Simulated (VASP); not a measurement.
These are PBEsol GGA, VASP's PBE PAW potentials (set 64) (plane waves; VASP) values and carry that method's errors.

Input for VASP

File POSCAR:
```
Mg2Si
1
    0.0000000000     3.0967670396     3.0967670396
    3.0967670396     0.0000000000     3.0967670396
    3.0967670396     3.0967670396     0.0000000000
Mg Si
2 1
Direct
  0.2500000000   0.2500000000   0.2500000000
  0.7500000000   0.7500000000   0.7500000000
  0.0000000000   1.0000000000   0.0000000000
```

### KPOINTS
```
Automatic mesh
0
Gamma
7 7 7
0 0 0
```

INCAR:
```
# general
SYSTEM = Mg2Si
PREC   = Accurate
ENCUT  = 520
LREAL  = F
LASPH  = T

# electronic loop
EDIFF  = 1E-7
NELM   = 100
ALGO   = Normal

# smearing
ISMEAR = 0
SIGMA  = 0.05

# functional
GGA    = PS

# ions
ISIF   = 2

# output
LWAVE  = F
LCHARG = F
```

POTCAR, in this order: Mg Si (PBE.64 set). Program: vasp_std.

Output

### OUTCAR
```
 ion  position               nearest neighbor table
   1  0.250  0.250  0.250-   3 2.68   3 2.68   3 2.68   3 2.68   2 3.10   2 3.10   2 3.10   2 3.10
                             2 3.10   2 3.10
   2  0.750  0.750  0.750-   3 2.68   3 2.68   3 2.68   3 2.68   1 3.10   1 3.10   1 3.10   1 3.10
                             1 3.10   1 3.10
   3  0.000  0.000  0.000-   1 2.68   2 2.68   2 2.68   2 2.68   2 2.68   1 2.68   1 2.68   1 2.68
  LATTYP: Found a face centered cubic cell.
 ALAT       =     6.1935340792
 Subroutine PRICEL returns:
 Original cell was already a primitive cell.
 Subroutine GETGRP returns: Found 48 space group operations
The static configuration has the point symmetry O_h .
The dynamic configuration has the point symmetry O_h .
 Subroutine INISYM returns: Found 48 space group operations
 Subroutine IBZKPT returns following result:
 Found     20 irreducible k-points:

 Following reciprocal coordinates:
            Coordinates               Weight
  0.000000  0.000000  0.000000      1.000000
  0.142857  0.000000  0.000000      8.000000
  0.285714  0.000000  0.000000      8.000000
  0.428571  0.000000  0.000000      8.000000
  0.142857  0.142857  0.000000      6.000000
  0.285714  0.142857  0.000000     24.000000
...
```

**OSZICAR**
```
       N       E                     dE             d eps       ncg     rms          rms(c)
DAV:   1     0.519862281293E+01    0.51986E+01   -0.28515E+03   320   0.728E+02
DAV:   2    -0.989167331905E+01   -0.15090E+02   -0.14792E+02   464   0.680E+01
DAV:   3    -0.101759283324E+02   -0.28426E+00   -0.28426E+00   400   0.107E+01
DAV:   4    -0.101772922721E+02   -0.13639E-02   -0.13639E-02   536   0.863E-01
DAV:   5    -0.101772931147E+02   -0.84265E-06   -0.84265E-06   424   0.214E-02    0.366E+00
DAV:   6    -0.969962505268E+01    0.47767E+00   -0.11023E+00   344   0.444E+00    0.209E+00
DAV:   7    -0.962049112753E+01    0.79134E-01   -0.39193E-01   432   0.278E+00    0.923E-01
DAV:   8    -0.961751963900E+01    0.29715E-02   -0.85333E-03   368   0.690E-01    0.206E-01
DAV:   9    -0.961750131716E+01    0.18322E-04   -0.15137E-04   496   0.806E-02    0.131E-01
DAV:  10    -0.961751772915E+01   -0.16412E-04   -0.51957E-05   368   0.421E-02    0.634E-02
DAV:  11    -0.961751573630E+01    0.19929E-05   -0.44231E-06   424   0.112E-02    0.159E-02
DAV:  12    -0.961751547519E+01    0.26111E-06   -0.92345E-07   352   0.497E-03    0.101E-03
DAV:  13    -0.961751547647E+01   -0.12788E-08   -0.46884E-08   264   0.127E-03
   1 F= -.96175155E+01 E0= -.96174921E+01  d E =-.467983E-04
```

OUTCAR:
```
------------------------ aborting loop because EDIFF is reached ----------------------------------------
  FORCE on cell =-STRESS in cart. coord.  units (eV):
  Direction    XX          YY          ZZ          XY          YZ          ZX
  --------------------------------------------------------------------------------------
  Total        1.4971050      1.4971050      1.4971050     -0.0000000      0.0000000     -0.0000000
  in kB       40.3838045     40.3838045     40.3838045     -0.0000000      0.0000000     -0.0000000
  external PRESSURE =      40.3838045 kB  Pullay stress =       0.0000000 kB
  volume of cell :       59.40
      direct lattice vectors                 reciprocal lattice vectors
     0.000000000  3.096767040  3.096767040    -0.161458706  0.161458706  0.161458706
     3.096767040  0.000000000  3.096767040     0.161458706 -0.161458706  0.161458706
     3.096767040  3.096767040  0.000000000     0.161458706  0.161458706 -0.161458706
  FREE ENERGIE OF THE ION-ELECTRON SYSTEM (eV)
  ---------------------------------------------------
  free  energy   TOTEN  =        -9.6175154765 eV

  energy  without entropy=       -9.6174686782  energy(sigma->0) =       -9.61749208
```
(Selected blocks of OUTCAR.)

The compound is Mg2Si in the antifluorite structure. This cell is one point of a volume scan, at 0.94 of the reference volume.
